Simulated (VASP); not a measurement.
Level of theory: r2SCAN meta-GGA, VASP's PBE PAW potentials (set 64) (plane waves; VASP).

The input files of a VASP run:

POSCAR:
```
Sr(100) slab
27.2229590
  0.1582919392   0.0000000000   0.0000000000
  0.0000000000   0.1582919392   0.0000000000
  0.0000000000   0.0000000000   1.0000000161
Sr
4
Cart
  0.0000000000   0.0791459696   0.3316047343
  0.0791459696   0.0000000000   0.4435574110
  0.0000000000   0.0791459696   0.5564426052
  0.0791459696   0.0000000000   0.6683952818
```

**INCAR**
```
PREC  =  Normal
EDIFF  =  1E-6
LWAVE  =  .False.
LASPH  =  .True.   # aspherical one-centre terms
NELM  =  100
ALGO  =  Normal   # blocked Davidson
LMAXMIX  =  4   # l cut-off of mixed one-centre charges
DIPOL  =  0.5 0.5 0.5
LMIXTAU  =  .True.
LCHARG  =  .False.
METAGGA  =  R2SCAN
LDIPOL  =  .True.
SYSTEM  =  Sr(100) slab
ISMEAR  =  1   # Methfessel-Paxton
LREAL  =  .False.   # projection in real space or not
ENCUT  =  400   # plane-wave cut-off (eV)
NELMIN  =  4
LORBIT  =  11   # lm-projected
SIGMA  =  0.1   # width (eV)
IDIPOL  =  3
LVHAR  =  .True.
```

KPOINTS:
```
Automatic mesh
0
Gamma
7 7 1
0 0 0
```

POTCAR, in this order: Sr_sv (PBE.64 set). Program: vasp_std. Read from the step before: WAVECAR.

The resulting files:

### OUTCAR
```
 ion  position               nearest neighbor table
   1  0.000  0.500  0.332-   2 4.31   2 4.31   2 4.31   2 4.31
   2  0.500  0.000  0.444-   1 4.31   1 4.31   1 4.31   1 4.31   3 4.33   3 4.33   3 4.33   3 4.33
  LATTYP: Found a simple tetragonal cell.
 ALAT       =     4.3091749715
 C/A-ratio  =     6.3174411852
 Subroutine PRICEL returns:
 Original cell was already a primitive cell.
 Subroutine GETGRP returns: Found 16 space group operations
The static configuration has the point symmetry D_2d.
 The point group associated with its full space group is D_4h.
The dynamic configuration has the point symmetry D_2d.
 Subroutine INISYM returns: Found 16 space group operations
 Subroutine IBZKPT returns following result:
 Found     10 irreducible k-points:

 Following reciprocal coordinates:
            Coordinates               Weight
  0.000000  0.000000  0.000000      1.000000
  0.142857  0.000000  0.000000      4.000000
  0.285714  0.000000  0.000000      4.000000
  0.428571  0.000000  0.000000      4.000000
  0.142857  0.142857  0.000000      4.000000
  0.285714  0.142857  0.000000      8.000000
  0.428571  0.142857  0.000000      8.000000
  0.285714  0.285714  0.000000      4.000000
  0.428571  0.285714  0.000000      8.000000
  0.428571  0.428571  0.000000      4.000000
   k-points           NKPTS =     10   k-points in BZ     NKDIM =     10   number of bands    NBANDS=     24
   number of dos      NEDOS =    301   number of ions     NIONS =      4
   total plane-waves  NPLWV =  80640
   dimension x,y,z NGX =    24 NGY =   24 NGZ =  140
   dimension x,y,z NGXF=    48 NGYF=   48 NGZF=  280
   ions per type =               4
   PREC   = normal    normal or accurate (medium, high low for compatibility)
   ISTART =      1    job   : 0-new  1-cont  2-samecut
   ICHARG =      0    charge: 1-file 2-atom 10-const
   ISPIN  =      1    spin polarized calculation?
   LNONCOLLINEAR =      F non collinear calculations
   LSORBIT =      F    spin-orbit coupling
   INIWAV =      1    electr: 0-lowe 1-rand  2-diag
   ENCUT  =  400.0 eV  29.40 Ry    5.42 a.u.   7.03  7.03 44.39*2*pi/ulx,y,z
   NELM   =    100;   NELMIN=  4; NELMDL=  0     # of ELM steps
   EDIFF  = 0.1E-05   stopping-criterion for ELM
   LREAL  =      F    real-space projection
   NLSPLINE    = F    spline interpolate recip. space projectors
   LMAXMIX     =    4 max onsite mixed and CHGCAR
   VOSKOWN=      0    Vosko Wilk Nusair interpolation
   EDIFFG = 0.1E-04   stopping-criterion for IOM
   NSW    =      0    number of steps for IOM
   NBLOCK =      1;   KBLOCK =      1    inner block; outer block
   IBRION =     -1    ionic relax: 0-MD 1-quasi-New 2-CG
   NFREE  =      0    steps in history (QN), initial steepest desc. (CG)
   ISIF   =      2    stress and relaxation
   ISYM   =      2    0-nonsym 1-usesym 2-fastsym
   TEIN   =    0.0    initial temperature
   TEBEG  =    0.0;   TEEND  =   0.0 temperature during run
   SMASS  =  -3.00    Nose mass-parameter (am)
   PSTRESS=    0.0 pullay stress
   NELECT =      40.0000    total number of electrons
   EFERMI =   0.00;   METHOD = LEGACY
   ISMEAR =     1;   SIGMA  =   0.10  broadening in eV -4-tet -1-fermi 0-gaus
   IALGO  =     38    algorithm
   LDIAG  =      T    sub-space diagonalisation (order eigenvalues)
   IMIX   =      4    mixing-type and parameters
     AMIX     =   0.40;   BMIX     =  1.00
     AMIX_MAG =   1.60;   BMIX_MAG =  1.00
     AMIN     =   0.10
   METAGGA = R2SCAN    functional components
   VOSKOWN =     0    Vosko Wilk Nusair interpolation
   LHFCALC =     F    Hartree Fock is set to
   LHFONE  =     F    Hartree Fock one center treatment
   AEXX    =    0.0000 exact exchange contribution
   IVDW    =     0    specifies the selected vdW correction
   LEPSILON=     F    determine dielectric tensor
...
```

OSZICAR:
```
       N       E                     dE             d eps       ncg     rms          rms(c)
DAV:   1    -0.595283256847E+02   -0.59528E+02   -0.34160E-04   496   0.766E-02    0.156E-02
DAV:   2    -0.595283147340E+02    0.10951E-04   -0.83285E-05   480   0.249E-02    0.874E-03
DAV:   3    -0.595283046502E+02    0.10084E-04   -0.94186E-06   416   0.149E-02    0.507E-03
DAV:   4    -0.595283090790E+02   -0.44288E-05   -0.98099E-07   360   0.783E-03    0.314E-03
DAV:   5    -0.595282967707E+02    0.12308E-04   -0.17403E-06   320   0.127E-02    0.109E-03
DAV:   6    -0.595283088465E+02   -0.12076E-04   -0.20890E-06   320   0.147E-02    0.485E-04
DAV:   7    -0.595283009090E+02    0.79375E-05   -0.20133E-06   320   0.131E-02    0.526E-04
DAV:   8    -0.595283121907E+02   -0.11282E-04   -0.20095E-06   320   0.124E-02    0.247E-04
DAV:   9    -0.595283164905E+02   -0.42998E-05   -0.14884E-06   320   0.957E-03    0.219E-04
DAV:  10    -0.595283183265E+02   -0.18359E-05   -0.10101E-06   320   0.836E-03    0.191E-04
DAV:  11    -0.595283172929E+02    0.10336E-05   -0.10344E-06   320   0.809E-03    0.174E-04
DAV:  12    -0.595283162025E+02    0.10904E-05   -0.31642E-07   312   0.555E-03    0.690E-05
DAV:  13    -0.595283246200E+02   -0.84175E-05   -0.80656E-07   312   0.960E-03    0.120E-04
DAV:  14    -0.595283250771E+02   -0.45715E-06   -0.92502E-07   312   0.114E-02
   1 F= -.59528325E+02 E0= -.59525765E+02  d E =-.767991E-02
```

OUTCAR:
```
------------------------ aborting loop because EDIFF is reached ----------------------------------------
  FORCE on cell =-STRESS in cart. coord.  units (eV):
  Direction    XX          YY          ZZ          XY          YZ          ZX
  --------------------------------------------------------------------------------------
  Total       -0.6330880     -0.6330880     -0.1226888      0.0000000      0.0000000      0.0000000
  in kB       -2.0065550     -2.0065550     -0.3888587      0.0000000      0.0000000      0.0000000
  external PRESSURE =      -1.4673229 kB  Pullay stress =       0.0000000 kB
  volume of cell :      505.50
      direct lattice vectors                 reciprocal lattice vectors
     4.309174972  0.000000000  0.000000000     0.232062983  0.000000000  0.000000000
     0.000000000  4.309174972  0.000000000     0.000000000  0.232062983  0.000000000
     0.000000000  0.000000000 27.222959439     0.000000000  0.000000000  0.036733699
 POSITION                                       TOTAL-FORCE (eV/Angst)
 -----------------------------------------------------------------------------------
      0.00000      2.15459      9.02726        -0.000000      0.000000      0.016681
      2.15459      0.00000     12.07495         0.000000      0.000000     -0.027336
      0.00000      2.15459     15.14801         0.000000      0.000000      0.027336
      2.15459      0.00000     18.19570         0.000000      0.000000     -0.016681
 -----------------------------------------------------------------------------------
    total drift:                                0.000000      0.000000      0.000000
  FREE ENERGIE OF THE ION-ELECTRON SYSTEM (eV)
  ---------------------------------------------------
  free  energy   TOTEN  =       -59.5283250771 eV

  energy  without entropy=      -59.5206451638  energy(sigma->0) =      -59.52576511

 total charge

# of ion       s       p       d       tot
------------------------------------------
    1        2.059   5.797   0.089   7.945
    2        2.052   5.809   0.113   7.974
    3        2.052   5.809   0.113   7.974
    4        2.059   5.797   0.089   7.945
--------------------------------------------------
tot          8.222  23.212   0.405  31.838
```
(Selected blocks of OUTCAR.)

**OUTCAR**
```
 val. band max:       -0.6735461919   @ k =   0.4286   0.1429   0.0000

 cond. band min:      -0.5934359335   @ k =   0.4286   0.4286   0.0000


 Fermi energy:        -0.6481531088

 k-point     1 :       0.0000    0.0000    0.0000
  band No.  band energies     occupation
      1     -39.2743      2.00000
      2     -39.2743      2.00000
      3     -38.6709      2.00000
      4     -38.6626      2.00000
      5     -20.6664      2.00000
      6     -20.6662      2.00000
      7     -20.5311      2.00000
      8     -20.5311      2.00000
      9     -20.5311      2.00000
     10     -20.5311      2.00000
     11     -20.0633      2.00000
     12     -19.9848      2.00000
     13     -19.9848      2.00000
     14     -19.9793      2.00000
     15     -19.9531      2.00000
     16     -19.9531      2.00000
     17      -4.2044      2.00000
     18      -3.6304      2.00000
     19      -2.6801      2.00000
     20      -1.7036      2.00000
     21      -0.2024     -0.00000
     22      -0.0767     -0.00000
     23      -0.0280     -0.00000
     24       0.2401     -0.00000

 k-point     2 :       0.1429    0.0000    0.0000
  band No.  band energies     occupation
      1     -39.2734      2.00000
      2     -39.2734      2.00000
      3     -38.6697      2.00000
      4     -38.6622      2.00000
      5     -20.6644      2.00000
      6     -20.6643      2.00000
      7     -20.5497      2.00000
      8     -20.5496      2.00000
      9     -20.5295      2.00000
     10     -20.5295      2.00000
     11     -20.0603      2.00000
     12     -20.0098      2.00000
     13     -19.9817      2.00000
     14     -19.9732      2.00000
     15     -19.9701      2.00000
     16     -19.9532      2.00000
     17      -3.9857      2.00000
     18      -3.4225      2.00000
     19      -2.4842      2.00000
     20      -1.5153      2.00000
     21      -0.1376     -0.00000
     22      -0.0784     -0.00000
     23       0.0527     -0.00000
     24       0.2041     -0.00000
...
```

This is a static run at fixed atoms and cell. Its electronic loop converged, but forces of up to 0.027 eV/Å remain, so the slab is not fully relaxed.

The cell is a thin slab with vacuum, built from Sr (fcc): (100) face.
